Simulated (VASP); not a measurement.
VASP runs on BaTiO$_{3}$ (space group Pm-3m) share one base input (PBE GGA, plane waves, VASP's PBE PAW potentials (set 64)) and change the settings named in each case.

### POSCAR
```
BaTiO3
1
    4.0693980000     0.0000000000     0.0000000000
    0.0000000000     4.0693980000     0.0000000000
    0.0000000000     0.0000000000     4.0693980000
Ba Ti O
1 1 3
Direct
  0.5000000000   0.5000000000   0.5000000000
  0.0000000000   0.0000000000   0.0000000000
  0.5000000000   0.0000000000   0.0000000000
  0.0000000000   0.5000000000   0.0000000000
  0.0000000000   0.0000000000   0.5000000000
```

### KPOINTS
```
Automatic mesh
0
Gamma
4 4 4
0 0 0
```

### INCAR
```
SYSTEM = BaTiO3
PREC = Accurate
ENCUT = 400
EDIFF = 1E-6
NELM = 100
ALGO = Normal
LREAL = .FALSE.
LASPH = .TRUE.
ISMEAR = 0
SIGMA = 0.01
GGA = PE
LMAXMIX = 4
LWAVE = .FALSE.
LCHARG = .FALSE.
ISIF = 2
```

POTCAR, in this order: Ba_sv Ti_sv O (PBE.64 set). Program: vasp_std.

```json
[
 {"change": "base run", "E(σ→0) (eV/atom)": "-7.9980", "pressure (GPa)": "-8.73"},
 {"change": "GGA = PS", "E(σ→0) (eV/atom)": "-8.3736", "pressure (GPa)": "-14.56"},
 {"change": "GGA_COMPAT = .FALSE., LNONCOLLINEAR = .TRUE., LSORBIT = .TRUE., MAGMOM = 0.0 0.0 0.0 0.0 0.0 0.0 0.0 0.0 0.0 0.0 0.0 0.0 0.0 0.0 0.0, program vasp_ncl", "E(σ→0) (eV/atom)": "-8.0374", "pressure (GPa)": "-8.72"},
 {"change": "KPOINTS 7×7×7 Γ-centred mesh", "E(σ→0) (eV/atom)": "-8.0021", "pressure (GPa)": "…"},
 {"change": "LDAU = .TRUE., LDAUJ = 0 0 0, LDAUL = -1 2 -1, LDAUTYPE = 2, LDAUU = 0 5.0 0", "E(σ→0) (eV/atom)": "-7.3521", "pressure (GPa)": "…"}
]
```

Question: Some entries are withheld; supply them.

Answer: 
- KPOINTS 7×7×7 Γ-centred mesh, pressure (GPa): -8.71
- LDAU = .TRUE., LDAUJ = 0 0 0, LDAUL = -1 2 -1, LDAUTYPE = 2, LDAUU = 0 5.0 0, pressure (GPa): -5.36

Energies of different potentials or functionals have different zeros.  Unless said otherwise, spin-orbit coupling is left out, though it shifts the bands of the heavy elements here. At 400 eV the pressure can carry a Pulay error.

Left out are runs that ran out of time, are held back, or changed the cell or the kind of run, fixed moments of cells without a moment, rows past the twelfth, gaps on odd meshes, pressures of charged cells and columns that move by less than the noise.

The structure comes from a computed database's BaTiO3 entry; how it stands against other phases isn't given here. The cell was not relaxed at this level, its lattice was scaled by up to 2.5 %.
